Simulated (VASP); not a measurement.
Here is a VASP 6.6.1 calculation.

POSCAR

```
LuPd
1.0
    3.4048730000      0.0000000000      0.0000000000
    0.0000000000      3.4048730000      0.0000000000
    0.0000000000      0.0000000000      3.4048730000
Pd Lu
1 1
Direct
    0.0000000000      0.0000000000      0.0000000000
    0.5000000000      0.5000000000      0.5000000000
```

Contents of INCAR.step1:

```
ALGO     = Normal         # electronic algorithm
EDIFF    = 1E-5           # SCF threshold, eV
ENCUT    = 660            # plane-wave cutoff, eV
GGA      = PE             # functional
GGA_COMPAT= False        
ISMEAR   = -1             # smearing method
LASPH    = True           # aspherical terms in the spheres
LCHARG   = False          # write CHGCAR
LREAL    = False          # projectors in reciprocal space
LWAVE    = True           # write WAVECAR
NBANDS   = 24             # bands
NELM     = 120            # most SCF steps
PREC     = Accurate       # precision mode
SIGMA    = 0.1            # smearing width, eV
```

File INCAR.step2:

```
ALGO     = Normal         # electronic algorithm
EDIFF    = 1E-6           # SCF threshold, eV
ENCUT    = 660            # plane-wave cutoff, eV
GGA_COMPAT= False        
ISIF     = 2              # what is computed and relaxed
ISMEAR   = -1             # smearing method
ISTART   = 1            
LASPH    = True           # aspherical terms in the spheres
LCHARG   = False          # write CHGCAR
LMIXTAU  = True         
LREAL    = False          # projectors in reciprocal space
LWAVE    = False          # write WAVECAR
METAGGA  = R2SCAN         # meta-GGA
NBANDS   = 24             # bands
NELM     = 120            # most SCF steps
PREC     = Accurate       # precision mode
SIGMA    = 0.1            # smearing width, eV
```

Contents of KPOINTS:

```
k-points
0
Gamma
  5 5 5
```

Potentials or basis: VASP PAW PBE potentials, release 64 (Pd, Lu).

Command:

```sh
$ cat potpaw_PBE.64/Pd/POTCAR potpaw_PBE.64/Lu/POTCAR > POTCAR
$ cp INCAR.step1 INCAR
$ mpirun -np 1 vasp_std > vasp.out
$ cp INCAR.step2 INCAR
$ mpirun -np 1 vasp_std > vasp.out
```

Task: Estimate the band gap on the k mesh.

Result: Zero (an odd number of electrons rules out a gap without spin polarisation).

Task: What does it give for the pressure?

Result: 2.5 GPa.

Caveat: the k points lie up to 0.37 Å⁻¹ apart, too coarse for converged energies and pressures of a metal; the PAW data sets were made with another functional, which shifts forces and pressure a little; spin-orbit coupling is left out, which moves the levels of the heavy elements.

Run time: the r2SCAN single point behind this (2 atoms in its input) took 82 s (wall time) on one MPI rank of Intel Xeon 8481C. The host was shared with other jobs, which can slow a run.
